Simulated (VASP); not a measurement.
Input:

```xyz
10
Lattice="2.6567 1.5338 4.6878 -2.6567 1.5338 4.6878 0.0000 -3.0677 4.6878" Properties=species:S:1:pos:R:3 pbc="T T T"
Zn     0.0000     0.0000     5.1339
Zn     0.0000     0.0000     8.9297
Sn     0.0000     0.0000     2.1040
Sn     0.0000     0.0000    11.9596
O     -1.0515    -1.5690     5.8841
O      1.0515     1.5690     8.1794
O      1.8845    -0.1261     5.8841
O     -1.8845     0.1261     8.1794
O     -0.8331     1.6951     5.8841
O      0.8331    -1.6951     8.1794
```

Method: r2SCAN meta-GGA, VASP's PBE PAW potentials (set 64) (plane waves; VASP 6.6.1). Settings: 520 eV cut-off, 6×6×6 Γ-centred mesh, tetrahedra with Blöchl corrections, potentials Zn Sn_d O.

Unless said otherwise, spin-orbit coupling is left out, though it shifts the bands of the heavy elements here.

### Question
Estimate the energy per atom (σ→0), band gap (over mesh and band path) with the smallest direct gap where there is one.

### Answer

| Property | Value |
|---|---|
| band gap (over mesh and band path) | 2.18 eV |
| smallest direct gap (over mesh and band path) | 2.23 eV |
| energy per atom (σ→0) | -12039 meV/atom |

The absolute energy has meaning only against runs of the same code, potentials and settings.

The structure comes from a computed database's ZnSnO3 entry (R-3); how it stands against other phases isn't given here. It was relaxed first.
